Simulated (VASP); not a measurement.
Calculation: PBEsol GGA, VASP's PBE PAW potentials (set 64) (plane waves; VASP).

Input for VASP

KPOINTS:
```
k-points along high-symmetry lines
15
Line-mode
Reciprocal
  0.000000   0.000000   0.000000 ! GAMMA
  0.000000   0.500000   0.000000 ! X

  0.000000   0.500000   0.000000 ! X
  0.500000   0.500000   0.000000 ! M

  0.500000   0.500000   0.000000 ! M
  0.000000   0.000000   0.000000 ! GAMMA

  0.000000   0.000000   0.000000 ! GAMMA
  0.500000   0.500000   0.500000 ! R

  0.500000   0.500000   0.500000 ! R
  0.000000   0.500000   0.000000 ! X

  0.500000   0.500000   0.500000 ! R
  0.500000   0.500000   0.000000 ! M
```

### INCAR
```
# general
SYSTEM  = TiPt
PREC    = Accurate
ENCUT   = 400
LREAL   = F
LASPH   = T
ICHARG  = 11

# electronic loop
EDIFF   = 1E-7
NELM    = 100
ALGO    = Normal
LMAXMIX = 6

# smearing
ISMEAR  = 0
SIGMA   = 0.05

# functional
GGA     = PS

# output
LWAVE   = F
LCHARG  = F
LORBIT  = 11
```

POSCAR:
```
TiPt
1
    3.1366532687    -0.0000000000     0.0000000000
   -0.0000000000     3.1366532687    -0.0000000000
    0.0000000000     0.0000000000     3.1366532687
Ti Pt
1 1
Direct
  0.5000000000   0.5000000000   0.5000000000
  0.0000000000   0.0000000000   0.0000000000
```

POTCAR, in this order: Ti_sv Pt (PBE.64 set). Program: vasp_std. Read from the step before: CHGCAR.

Output of the run:

OUTCAR:
```
 ion  position               nearest neighbor table
   1  0.500  0.500  0.500-   2 2.72   2 2.72   2 2.72   2 2.72   2 2.72   2 2.72   2 2.72   2 2.72
  LATTYP: Found a simple cubic cell.
 ALAT       =     3.1366532687
 Subroutine PRICEL returns:
 Original cell was already a primitive cell.
 Subroutine GETGRP returns: Found 48 space group operations
The static configuration has the point symmetry O_h .
The dynamic configuration has the point symmetry O_h .
 Subroutine INISYM returns: Found 48 space group operations
   k-points           NKPTS =     90   k-points in BZ     NKDIM =     90   number of bands    NBANDS=     15
   number of dos      NEDOS =    301   number of ions     NIONS =      2
   total plane-waves  NPLWV =   8000
   dimension x,y,z NGX =    20 NGY =   20 NGZ =   20
   dimension x,y,z NGXF=    40 NGYF=   40 NGZF=   40
   ions per type =               1   1
   PREC   = accura    normal or accurate (medium, high low for compatibility)
   ISTART =      0    job   : 0-new  1-cont  2-samecut
   ICHARG =     11    charge: 1-file 2-atom 10-const
   ISPIN  =      1    spin polarized calculation?
   LNONCOLLINEAR =      F non collinear calculations
   LSORBIT =      F    spin-orbit coupling
   INIWAV =      1    electr: 0-lowe 1-rand  2-diag
   ENCUT  =  400.0 eV  29.40 Ry    5.42 a.u.   5.12  5.12  5.12*2*pi/ulx,y,z
   NELM   =    100;   NELMIN=  2; NELMDL= -5     # of ELM steps
   EDIFF  = 0.1E-06   stopping-criterion for ELM
   LREAL  =      F    real-space projection
   NLSPLINE    = F    spline interpolate recip. space projectors
   LMAXMIX     =    6 max onsite mixed and CHGCAR
   VOSKOWN=      0    Vosko Wilk Nusair interpolation
   EDIFFG = 0.1E-05   stopping-criterion for IOM
   NSW    =      0    number of steps for IOM
   NBLOCK =      1;   KBLOCK =      1    inner block; outer block
   IBRION =     -1    ionic relax: 0-MD 1-quasi-New 2-CG
   NFREE  =      0    steps in history (QN), initial steepest desc. (CG)
   ISIF   =      2    stress and relaxation
   ISYM   =      2    0-nonsym 1-usesym 2-fastsym
   TEIN   =    0.0    initial temperature
   TEBEG  =    0.0;   TEEND  =   0.0 temperature during run
   SMASS  =  -3.00    Nose mass-parameter (am)
...
```

### OSZICAR
```
       N       E                     dE             d eps       ncg     rms          rms(c)
DAV:   1     0.168911759124E+03    0.16891E+03   -0.10344E+04  2747   0.142E+03
DAV:   2    -0.186841774208E+01   -0.17078E+03   -0.16764E+03  3036   0.378E+02
DAV:   3    -0.160555047313E+02   -0.14187E+02   -0.13900E+02  4512   0.952E+01
DAV:   4    -0.167549245122E+02   -0.69942E+00   -0.69908E+00  3166   0.160E+01
DAV:   5    -0.167786347748E+02   -0.23710E-01   -0.23710E-01  3741   0.266E+00
DAV:   6    -0.167792039873E+02   -0.56921E-03   -0.56921E-03  3278   0.342E-01
DAV:   7    -0.167792183211E+02   -0.14334E-04   -0.14334E-04  3822   0.458E-02
DAV:   8    -0.167792188113E+02   -0.49023E-06   -0.49028E-06  2970   0.615E-03
DAV:   9    -0.167792188169E+02   -0.55584E-08   -0.71939E-08  1860   0.813E-04
   1 F= -.16779219E+02 E0= -.16778421E+02  d E =-.159648E-02
```

OUTCAR:
```
 val. band max:       10.4834988164   @ k =   0.5000   0.5000   0.0714

 cond. band min:      10.5120965268   @ k =   0.0000   0.2500   0.0000



 k-point     1 :       0.0000    0.0000    0.0000
  band No.  band energies     occupation
      1     -46.6608      2.00000
      2     -22.9186      2.00000
      3     -22.9186      2.00000
      4     -22.9186      2.00000
      5       1.7095      2.00000
      6       4.7275      2.00000
      7       4.7275      2.00000
      8       7.5575      2.00000
      9       7.5575      2.00000
     10       7.5575      2.00000
     11      11.3466      0.00000
     12      11.3466      0.00000
     13      13.0486      0.00000
     14      13.0486      0.00000
     15      13.0486      0.00000

 k-point     2 :       0.0000    0.0357    0.0000
  band No.  band energies     occupation
      1     -46.6600      2.00000
      2     -22.9211      2.00000
      3     -22.9184      2.00000
      4     -22.9184      2.00000
      5       1.7360      2.00000
      6       4.7377      2.00000
      7       4.7447      2.00000
      8       7.5520      2.00000
      9       7.5520      2.00000
     10       7.5639      2.00000
     11      11.3269      0.00000
     12      11.3539      0.00000
     13      13.0025      0.00000
     14      13.0025      0.00000
     15      13.0377      0.00000

 k-point     3 :       0.0000    0.0714    0.0000
  band No.  band energies     occupation
      1     -46.6593      2.00000
      2     -22.9285      2.00000
      3     -22.9181      2.00000
      4     -22.9181      2.00000
      5       1.8118      2.00000
      6       4.7679      2.00000
      7       4.7955      2.00000
      8       7.5352      2.00000
      9       7.5352      2.00000
     10       7.5826      2.00000
     11      11.2678      0.00000
     12      11.3735      0.00000
     13      12.8721      0.00000
     14      12.8721      0.00000
     15      13.0053      0.00000

...
```

The density is held fixed in this step, so its total energy and stress have no physical meaning. Unless said otherwise, spin-orbit coupling is left out, though it shifts the bands of the heavy elements here.

The structure comes from a computed database's TiPt entry (Pm-3m); how it stands against other phases isn't given here. It was relaxed first.
